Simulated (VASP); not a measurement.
VASP ran on this input.

**INCAR**
```
SYSTEM = Mg2Sn
PREC = Accurate
ENCUT = 400
EDIFF = 1E-6
NELM = 100
ALGO = Normal
LREAL = .FALSE.
LASPH = .TRUE.
ISMEAR = 0
SIGMA = 0.05
GGA = PE
LMAXMIX = 4
LWAVE = .FALSE.
LCHARG = .FALSE.
ISIF = 2
NBANDS = 8
```

### POSCAR
```
Mg2Sn
1
    0.0000000000     3.3800000000     3.3800000000
    3.3800000000     0.0000000000     3.3800000000
    3.3800000000     3.3800000000     0.0000000000
Mg Sn
2 1
Direct
  0.2500000000   0.2500000000   0.2500000000
  0.7500000000   0.7500000000   0.7500000000
  0.0000000000   0.0000000000   0.0000000000
```

### KPOINTS
```
Automatic mesh
0
Gamma
5 5 5
0 0 0
```

POTCAR, in this order: Mg Sn_d (PBE.64 set). Program: vasp_std.

The run wrote:

File standard output:
```
 POSCAR found type information on POSCAR MgSn
 POSCAR found :  2 types and       3 ions
 Reading from existing POTCAR
 Reading from existing POTCAR
 LDA part: xc-table for (Slater+PW92), standard interpolation

 -----------------------------------------------------------------------------
|                                                                             |
|     EEEEEEE  RRRRRR   RRRRRR   OOOOOOO  RRRRRR      ###     ###     ###     |
|     E        R     R  R     R  O     O  R     R     ###     ###     ###     |
|     E        R     R  R     R  O     O  R     R     ###     ###     ###     |
|     EEEEE    RRRRRR   RRRRRR   O     O  RRRRRR       #       #       #      |
|     E        R   R    R   R    O     O  R   R                               |
|     E        R    R   R    R   O     O  R    R      ###     ###     ###     |
|     EEEEEEE  R     R  R     R  OOOOOOO  R     R     ###     ###     ###     |
|                                                                             |
|     The number of bands is not sufficient to hold all electrons. I am       |
|     sorry, but this calculation does not make sense. If you want to         |
|     calculate only selected states, you need to set either EFERMI or        |
|     EREF. EREF specifies around which energy states are supposed to be      |
|     calculated.                                                             |
|     I found NBANDS = 8, NELECT = 18.                                        |
|                                                                             |
|       ---->  I REFUSE TO CONTINUE WITH THIS SICK JOB ... BYE!!! <----       |
|                                                                             |
 -----------------------------------------------------------------------------
```

Q: Read the log: what went wrong, and how is it fixed?

A: The cause: NBANDS is too small to hold all electrons. VASP stops with an error: The number of bands is not sufficient to hold all electrons. I am sorry, but this calculation does not make sense. If you want to calculate only selected states, you need to set either EFERMI or EREF. EREF specifies around which energy states are supposed to be calculated. I found NBANDS = 8, NELECT = 18. ----> I REFUSE TO CONTINUE WITH THIS SICK JOB ... BYE!!! <---- To mend it, remove NBANDS.

The mended run (PBE GGA, plane waves, VASP's PBE PAW potentials (set 64)) converges, and its OSZICAR ends with
```
   1 F= -.73568912E+01 E0= -.73560743E+01  d E =-.163395E-02
```

The compound is Mg2Sn in the antifluorite structure. The cell was not relaxed at this level.
